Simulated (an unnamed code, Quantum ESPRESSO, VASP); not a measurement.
**Code comparison for NiSb (P1, 4 atoms in the cell)**

Self-consistent single point, at a second geometry (atoms moved at random). First geometry:

```yaml
crystal:
  lattice:
    - [1.97836, -3.42662, 0.00000]
    - [1.97836, 3.42662, 0.00000]
    - [0.00000, 0.00000, 5.16488]
  atoms:
    - { symbol: Ni, position: [0.00000, 0.00000, 0.50000] }
    - { symbol: Ni, position: [0.00000, 0.00000, 0.00000] }
    - { symbol: Sb, position: [0.33333, 0.66667, 0.25000] }
    - { symbol: Sb, position: [0.66667, 0.33333, 0.75000] }
```

Second geometry:
```
CELL_PARAMETERS angstrom
      1.97836    -3.42662     0.00000
      1.97836     3.42662     0.00000
      0.00000     0.00000     5.16488
ATOMIC_POSITIONS crystal
  Ni 0.97925 0.98113 0.49774
  Ni 0.02263 0.01304 0.01010
  Sb 0.32523 0.68509 0.24833
  Sb 0.67289 0.32074 0.74383
```

Shared settings, as the unnamed code writes them: kpoints.mp_grid.grid = 8 8 5; scf.occupations.method = gaussian; scf.occupations.width = 0.2 eV. Potentials and cutoffs stand in the table.

| code | model | ΔF from the first geometry (meV/atom) | pressure (GPa) | largest force (eV/Å) | cutoff |
|---|---|---|---|---|---|
| Quantum ESPRESSO | PBE, PSlibrary PAW (PBE) pseudopotentials | 24.5 | 1.51 | 0.923 | 50 Ry |
| VASP | PBE, VASP's PBE PAW potentials (set 64) | 23.8 | 1.70 | 0.893 | 300 eV |
| unnamed code | PBE, default PAW files | 23.9 | 1.84 | 0.899 | default |

Size of the force on each atom (eV/Å): Sizes of forces hide their directions.

| code | Ni1 | Ni2 | Sb3 | Sb4 |
|---|---|---|---|---|
| Quantum ESPRESSO | 0.399 | 0.776 | 0.923 | 0.492 |
| VASP | 0.387 | 0.751 | 0.893 | 0.478 |
| unnamed code | 0.389 | 0.758 | 0.899 | 0.481 |

On the unnamed code's run: spin-orbit coupling is off. Spin polarisation is off.

The spread over the programs that give each value: ΔF from the first geometry within 0.7 meV/atom; pressure within 0.33 GPa; largest force within 0.030 eV/Å.

The unnamed code's pressure is given at a fixed set of plane waves, as the other plane-wave codes print theirs; with its correction for the finite basis it is 1.90 GPa.

VASP's run is marked for a possible Pulay error in its stress at this cutoff; no cutoff test was made.

The starting cell has typed, rounded lattice constants, without a prior relaxation at this level. Its lattice was rescaled by a random factor within 2.5 % of one. For this run, on top of that: atoms moved at random.

Left out of this page: CP2K (unsound by tests on forces, stress, charge or solver warnings); SIESTA (not drawn, or without a comparable value).

Keys are those of the unnamed code.
